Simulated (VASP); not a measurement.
# CuRu4 (Im-3m) in VASP: optical spectrum with PBEsol+D3(BJ)

Aim: the optical spectrum of CuRu4 with PBEsol+D3(BJ).

Program: VASP 6.6.1. These are calculated values, not measurements. Logs are shortened: lines on timing, memory, paths and dates and some standing lists are left out, and cuts for length are marked.

### 1 The structure

It takes space group Im-3m (No. 229, cubic). The conventional cell has a = 5.112 Å, b = 5.112 Å, c = 5.112 Å, α = 90.00°, β = 90.00°, γ = 90.00°. Cu (site symmetry m-3m) is surrounded by 8 Ru at 2.21 Å. Ru (site symmetry -3m) is surrounded by 2 Cu at 2.21 Å.

The cell was built by a generator and needn't be a form met in nature.

### 2 Optical spectrum, PBEsol+D3(BJ)

The input, INCAR:

```
SYSTEM = CuRu4
PREC = Accurate ; ENCUT = 520
EDIFF = 1E-4 ; ISMEAR = 1
SIGMA = 0.1 ; LREAL = .FALSE.
LASPH = .TRUE. ; NELM = 100
ALGO = Fast ; ISIF = 2
LWAVE = .FALSE. ; LCHARG = .FALSE.
GGA = PS ; IVDW = 12
LOPTICS = .TRUE. ; NBANDS = 58
NEDOS = 2000 ; CSHIFT = 0.1
```

The input, KPOINTS:

```
regular mesh
0
G
  7 7 7
  0 0 0
```

The input, POSCAR:

```
CuRu4
4.4272
   -0.577350957716      0.577350957716      0.577350957716
    0.577350957716     -0.577350957716      0.577350957716
    0.577350957716      0.577350957716     -0.577350957716
Cu Ru
1 4
Direct
    0.0000000000      0.0000000000      0.0000000000
    0.0000000000      0.0000000000      0.5000000000
    0.5000000000      0.0000000000      0.0000000000
    0.0000000000      0.5000000000      0.0000000000
    0.5000000000      0.5000000000      0.5000000000
```

Potentials or basis: VASP PAW PBE potentials, release 64 (Cu, Ru_pv).

Command:

```sh
> cat potpaw_PBE.64/Cu/POTCAR potpaw_PBE.64/Ru_pv/POTCAR > POTCAR
> mpirun -np 1 vasp_std > vasp.out
```

OUTCAR:

```text
SYSTEM = CuRu4
   PREC = Accurate
   ENCUT = 520
   EDIFF = 1E-4
   ISMEAR = 1
   LREAL = .FALSE.
   LASPH = .TRUE.
   NELM = 100
   ISIF = 2
   GGA = PS
   IVDW = 12
 IVDW          = 12

 ion  position               nearest neighbor table
   1  0.000  0.000  0.000-   2 2.21   3 2.21   4 2.21   5 2.21   2 2.21   4 2.21   3 2.21   5 2.21

   2  0.000  0.000  0.500-   1 2.21   1 2.21   4 2.56   5 2.56   3 2.56   4 2.56   3 2.56   5 2.56

   3  0.500  0.000  0.000-   1 2.21   1 2.21   4 2.56   5 2.56   5 2.56   2 2.56   2 2.56   4 2.56

   4  0.000  0.500  0.000-   1 2.21   1 2.21   3 2.56   5 2.56   2 2.56   2 2.56   5 2.56   3 2.56

   5  0.500  0.500  0.500-   1 2.21   1 2.21   3 2.56   4 2.56   3 2.56   4 2.56   2 2.56   2 2.56

  LATTYP: Found a body centered cubic cell.
 ALAT       =     5.1120963200

  Lattice vectors:

 A1 = (  -2.5560481600,   2.5560481600,   2.5560481600)
 A2 = (   2.5560481600,  -2.5560481600,   2.5560481600)
 A3 = (   2.5560481600,   2.5560481600,  -2.5560481600)

Analysis of symmetry for initial positions (statically):
=====================================================================
 Subroutine PRICEL returns:
 Original cell was already a primitive cell.

 Routine SETGRP: Setting up the symmetry group for a
 body centered cubic supercell.

 Subroutine GETGRP returns: Found 48 space group operations
 (whereof 48 operations were pure point group operations)
 out of a pool of 48 trial point group operations.

The static configuration has the point symmetry O_h .

Analysis of symmetry for dynamics (positions and initial velocities):
=====================================================================
 Subroutine PRICEL returns:
 Original cell was already a primitive cell.

 Routine SETGRP: Setting up the symmetry group for a
 body centered cubic supercell.

 Subroutine GETGRP returns: Found 48 space group operations
 (whereof 48 operations were pure point group operations)
 out of a pool of 48 trial point group operations.

The dynamic configuration has the point symmetry O_h .

 Subroutine INISYM returns: Found 48 space group operations
 (whereof 48 operations are pure point group operations),
 and found     1 'primitive' translations

----------------------------------------------------------------------------------------

                                     Primitive cell

  volume of cell :      66.7986

  direct lattice vectors                    reciprocal lattice vectors
    -2.556048160  2.556048160  2.556048160     0.000000000  0.195614468  0.195614468
     2.556048160 -2.556048160  2.556048160     0.195614468  0.000000000  0.195614468
     2.556048160  2.556048160 -2.556048160     0.195614468  0.195614468  0.000000000

  length of vectors
     4.427205280  4.427205280  4.427205280     0.276640633  0.276640633  0.276640633

  position of ions in fractional coordinates (direct lattice)
     0.000000000  0.000000000  0.000000000
     0.000000000  0.000000000  0.500000000
     0.500000000  0.000000000  0.000000000
     0.000000000  0.500000000  0.000000000
     0.500000000  0.500000000  0.500000000

  ion indices of the primitive-cell ions
   primitive index   ion index
                 1           1
                 2           2
                 3           3
                 4           4
                 5           5

----------------------------------------------------------------------------------------

 KPOINTS: regular mesh

Automatic generation of k-mesh.
 Grid dimensions read from file:
 generate k-points for:    7    7    7

 Generating k-lattice:

  Cartesian coordinates                     Fractional coordinates (reciprocal lattice)
     0.000000000  0.027944924  0.027944924     0.142857143  0.000000000  0.000000000
     0.027944924  0.000000000  0.027944924     0.000000000  0.142857143  0.000000000
     0.027944924  0.027944924  0.000000000     0.000000000  0.000000000  0.142857143
[... 44 lines left out ...]
   ISTART =      0    job   : 0-new  1-cont  2-samecut
   ICHARG =      2    charge: 1-file 2-atom 10-const
   ISPIN  =      1    spin polarized calculation?
   LNONCOLLINEAR =      F non collinear calculations
   LSORBIT =      F    spin-orbit coupling
   LASPH  =      T    aspherical Exc in radial PAW
   ENCUT  =  520.0 eV  38.22 Ry    6.18 a.u.   8.23  8.23  8.23*2*pi/ulx,y,z
   NELM   =    100;   NELMIN=  2; NELMDL= -5     # of ELM steps
   EDIFF  = 0.1E-03   stopping-criterion for ELM
   LREAL  =      F    real-space projection
   EDIFFG = 0.1E-02   stopping-criterion for IOM
   NSW    =      0    number of steps for IOM
   IBRION =     -1    ionic relax: 0-MD 1-quasi-New 2-CG
   NFREE  =      0    steps in history (QN), initial steepest desc. (CG)
   ISIF   =      2    stress and relaxation
   ISYM   =      2    0-nonsym 1-usesym 2-fastsym
   POTIM  = 0.5000    time-step for ionic-motion
   TEBEG  =    0.0;   TEEND  =   0.0 temperature during run
   PSTRESS=    0.0 pullay stress
   NELECT =      67.0000    total number of electrons
   NUPDOWN=      -1.0000    fix difference up-down
   EMIN   =  10.00;   EMAX   =-10.00  energy-range for DOS
   EFERMI =   0.00;   METHOD = LEGACY
   ISMEAR =     1;   SIGMA  =   0.10  broadening in eV -4-tet -1-fermi 0-gaus
   EFERMI_NEDOS =   21; number of points for ismear=-14 and -15
   IALGO  =     68    algorithm
   IMIX   =      4    mixing-type and parameters
     AMIX     =   0.40;   BMIX     =  1.00
     AMIX_MAG =   1.60;   BMIX_MAG =  1.00
  volume/ion in A,a.u.               =      13.36        90.16
  Fermi-wavevector in a.u.,A,eV,Ry     =   1.638743  3.096774 36.538136  2.685477
  Thomas-Fermi vector in A             =   2.729664
   LORBIT       =      0    0 simple, 1 ext, 2 COOP (PROOUT), +10 PAW based schemes
   GGA     = PS    functional components
   LHFCALC =     F    Hartree Fock is set to
   AEXX    =    0.0000 exact exchange contribution
   IVDW    =    12    specifies the selected vdW correction
   LEPSILON=     F    determine dielectric tensor
   LRPA    =     F    only Hartree local field effects (RPA)
 non-spin polarized calculation
 RMM-DIIS sequential band-by-band and
 Methfessel and Paxton  Order N= 1 SIGMA  =   0.10
  energy-cutoff  :      520.00
  volume of cell :       66.80
 maximum number of plane-waves:      1865
 NGX is ok and might be reduce to    36
   NGX = 17   NGY = 17   NGZ = 17

 number of electron      66.9999977 magnetization

 Free energy of the ion-electron system (eV)
  ---------------------------------------------------
  ext. energy  EPLUGINS =         0.00000000
  ---------------------------------------------------
  free energy    TOTEN  =       -36.21271078 eV

  energy without entropy =      -36.20480862  energy(sigma->0) =      -36.21007673

 E-fermi :  11.6184     XC(G=0): -13.7846

 val. band max:       11.6090773418   @ k =   0.2857   0.1429   0.1429
 cond. band min:      11.6231682006   @ k =   0.2857   0.1429   0.1429
 fundamental gap:      0.0140908588
 Fermi energy:        11.6183513069

 k-point     1 :       0.0000    0.0000    0.0000
  band No.  band energies     occupation
      1     -31.7207      2.00000
      2     -31.7207      2.00000
      3     -31.7207      2.00000
      4     -31.4623      2.00000
      5     -31.4623      2.00000
      6     -31.4623      2.00000
[... 949 lines left out ...]
     44      20.8057      0.00000
     45      22.4960      0.00000
 [bands above 45 left out]

------------------------ aborting loop because EDIFF is reached ----------------------------------------

 Edisp (eV)   -2.85044

 E8    (eV) :    -1.9257

  FORCE on cell =-STRESS in cart. coord.  units (eV):
  Direction    XX          YY          ZZ          XY          YZ          ZX
  --------------------------------------------------------------------------------------
  -------------------------------------------------------------------------------------
  Total      15.84540    15.84540    15.84540     0.00000     0.00000     0.00000
  in kB     380.05531   380.05531   380.05531     0.00000     0.00000     0.00000
  external pressure =      380.06 kB  Pullay stress =        0.00 kB

 VOLUME and BASIS-vectors are now :
 -----------------------------------------------------------------------------
  energy-cutoff  :      520.00
  volume of cell :       66.80
      direct lattice vectors                 reciprocal lattice vectors
    -2.556048160  2.556048160  2.556048160     0.000000000  0.195614468  0.195614468
     2.556048160 -2.556048160  2.556048160     0.195614468  0.000000000  0.195614468
     2.556048160  2.556048160 -2.556048160     0.195614468  0.195614468  0.000000000

 POSITION                                       TOTAL-FORCE (eV/Angst)
 -----------------------------------------------------------------------------------
      0.00000      0.00000      0.00000        -0.000000      0.000000     -0.000000
      1.27802      1.27802     -1.27802        -0.000000     -0.000000     -0.000000
     -1.27802      1.27802      1.27802         0.000000      0.000000     -0.000000
      1.27802     -1.27802      1.27802         0.000000     -0.000000      0.000000
      1.27802      1.27802      1.27802        -0.000000      0.000000      0.000000
 -----------------------------------------------------------------------------------
    total drift:                                0.000000     -0.000000      0.000000

  FREE ENERGIE OF THE ION-ELECTRON SYSTEM (eV)
  ---------------------------------------------------
  free  energy   TOTEN  =       -39.0631541180 eV

  energy  without entropy=      -39.0552519594  energy(sigma->0) =      -39.06052007

 electrical conductivity sigma (Mega S m-1) (frequency dependency in vasprun.xml)
  --------------------------------------------------------------------------------------
       0.185       0.000      -0.000
      -0.000       0.185       0.000
       0.000       0.000       0.185

  frequency dependent IMAGINARY DIELECTRIC FUNCTION (independent particle, no local field effects) density-density
     E(ev)      X         Y         Z        XY        YZ        ZX
  --------------------------------------------------------------------------------------------------------------
     0.00000     0.00000     0.00000     0.00000     0.00000     0.00000     0.00000
     0.77898    70.40788    70.40788    70.40788    -0.00000    -0.00000     0.00000
     1.55796    48.78892    48.78892    48.78892     0.00000     0.00000    -0.00000
     2.33693    30.47765    30.47765    30.47765     0.00000     0.00000     0.00000
     3.11591    14.56130    14.56130    14.56130     0.00000     0.00000    -0.00000
     3.89489     8.55900     8.55900     8.55900    -0.00000     0.00000    -0.00000
[... 92 lines left out ...]
    76.33985     0.00057     0.00057     0.00057     0.00000    -0.00000     0.00000
    77.11883     0.00054     0.00054     0.00054     0.00000    -0.00000     0.00000

  frequency dependent      REAL DIELECTRIC FUNCTION (independent particle, no local field effects) density-density
     E(ev)        X           Y           Z          XY          YZ          ZX
  --------------------------------------------------------------------------------------------------------------
     0.00000  1067.80381  1067.80381  1067.80381     0.00000     0.00000     0.00000
     0.77898    -0.60633    -0.60633    -0.60633     0.00000    -0.00000    -0.00000
     1.55796   -19.23616   -19.23616   -19.23616     0.00000     0.00000     0.00000
     2.33693   -25.26402   -25.26402   -25.26402     0.00000    -0.00000    -0.00000
     3.11591   -13.24697   -13.24697   -13.24697    -0.00000    -0.00000     0.00000
     3.89489    -9.63723    -9.63723    -9.63723    -0.00000    -0.00000     0.00000
[... 92 lines left out ...]
    76.33985     0.84328     0.84328     0.84328    -0.00000    -0.00000     0.00000
    77.11883     0.84759     0.84759     0.84759    -0.00000    -0.00000     0.00000

  frequency dependent IMAGINARY DIELECTRIC FUNCTION (independent particle, no local field effects) current-current
     E(ev)      X         Y         Z        XY        YZ        ZX
  --------------------------------------------------------------------------------------------------------------
     0.00000  2333.25614  2333.25614  2333.25614     0.00000    -0.00000     0.00000
     0.77898    68.94543    68.94543    68.94543     0.00000     0.00000     0.00000
     1.55796    46.00549    46.00549    46.00549     0.00000    -0.00000     0.00000
     2.33693    28.06720    28.06720    28.06720     0.00000     0.00000     0.00000
     3.11591    13.62375    13.62375    13.62375     0.00000     0.00000     0.00000
     3.89489     8.00302     8.00302     8.00302     0.00000    -0.00000     0.00000
[... 92 lines left out ...]
    76.33985     0.00016     0.00016     0.00016     0.00000    -0.00000    -0.00000
    77.11883     0.00014     0.00014     0.00014     0.00000    -0.00000    -0.00000

  frequency dependent      REAL DIELECTRIC FUNCTION (independent particle, no local field effects) current-current
     E(ev)        X           Y           Z          XY          YZ          ZX
  --------------------------------------------------------------------------------------------------------------
     0.00000   191.02227   191.02227   191.02227    -0.00000     0.00000    -0.00000
     0.77898     2.85572     2.85572     2.85572     0.00000     0.00000    -0.00000
     1.55796   -20.03157   -20.03157   -20.03157    -0.00000     0.00000    -0.00000
     2.33693   -25.49497   -25.49497   -25.49497    -0.00000    -0.00000    -0.00000
     3.11591   -12.84716   -12.84716   -12.84716    -0.00000     0.00000    -0.00000
     3.89489    -9.22026    -9.22026    -9.22026    -0.00000     0.00000    -0.00000
[... 92 lines left out ...]
    76.33985     0.84547     0.84547     0.84547    -0.00000     0.00000    -0.00000
    77.11883     0.84974     0.84974     0.84974    -0.00000     0.00000    -0.00000
```

It took 2.1 min on 1 thread of Intel Xeon Platinum 8259CL at 2.50GHz (Skylake/Cascade Lake), shared host; peak memory 0.32 GiB.

These settings aren't checked as converged (typed here: EDIFF = 0.0001; NBANDS = 58): the numbers below hold their error.

Results:

| Item | Value |
| --- | --- |
| Free energy | -39.0632 eV |
| Pressure | 38.0 GPa |
| Band gap on the k mesh | none (metal or under the smearing width) |
| Dispersion energy per atom | -0.570 eV |

Caveat: the pressure on the cell as given is tens of GPa; spectra need much finer meshes, so this one isn't converged; independent-particle spectra lack excitons; the intraband (Drude) part of a metal's response may be missing; the PAW data sets were made with another functional, which shifts forces and pressure a little; pairwise dispersion overbinds metals, which lowers pressure and volume.

### 3 The reference run

An earlier run on the cell as given: functional PBE; potentials or basis VASP PAW PBE potentials, release 64 (Cu, Ru_pv); cutoff 520 eV; k mesh 7 × 7 × 7; occupations fermi-dirac, width 0.05 eV; no spin polarisation.

* Pressure: 55.9 GPa
* Band gap on the k mesh: none (metal or under the smearing width)
